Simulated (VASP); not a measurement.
Input of a VASP 6.6.1 run:

INCAR

```
SYSTEM = AsP
PREC = Accurate
ENCUT = 520
EDIFF = 1E-7
ISMEAR = 0
SIGMA = 0.02
LREAL = .False.
LASPH = .True.
NELM = 100
ALGO = Normal
ISIF = 2
LWAVE = .False.
LCHARG = .False.
LDIPOL = .True.
IDIPOL = 3
DIPOL = 0.5 0.5 0.500
GGA = PE
IVDW = 12
IBRION = 2
NSW = 60
EDIFFG = -0.01
```

The input KPOINTS:

```
Automatic mesh
0
Gamma
  9 9 1
  0 0 0
```

POSCAR

```
AsP
1.0
    3.5606682449      0.0000000000      0.0000000000
   -1.7803341224      3.0836291546      0.0000000000
    0.0000000000      0.0000000000     28.0000000000
P As
1 1
Direct
    0.3333333333      0.6666666667      0.5236412171
    0.6666666667      0.3333333333      0.4763587829
```

Potentials or basis: VASP PAW PBE potentials, release 64 (P, As).

The run is started by

```console
$ cat potpaw_PBE.64/P/POTCAR potpaw_PBE.64/As/POTCAR > POTCAR
$ mpirun -np 1 vasp_std > vasp.out
```

Problem. What does it give for the dispersion energy per atom?

Solution. -0.195 eV.

Problem. What does it give for the band gap on the k mesh?

Solution. 1.77 eV, indirect (least direct gap 2.03 eV).

Step by step:
```
step  energy change (eV)  largest force (eV/Å)  pressure (GPa)
   1              0.0000                0.3962           -0.74
   2             -0.0057                0.1014           -0.56
   3             -0.0061                0.0008           -0.60
```

Cost: the PBE+D3(BJ) relaxation behind this (2 atoms in its input) needed 75 s of wall time on one MPI rank of Intel Xeon 6975P-C (Granite Rapids). The host was shared with other jobs, which can slow a run.
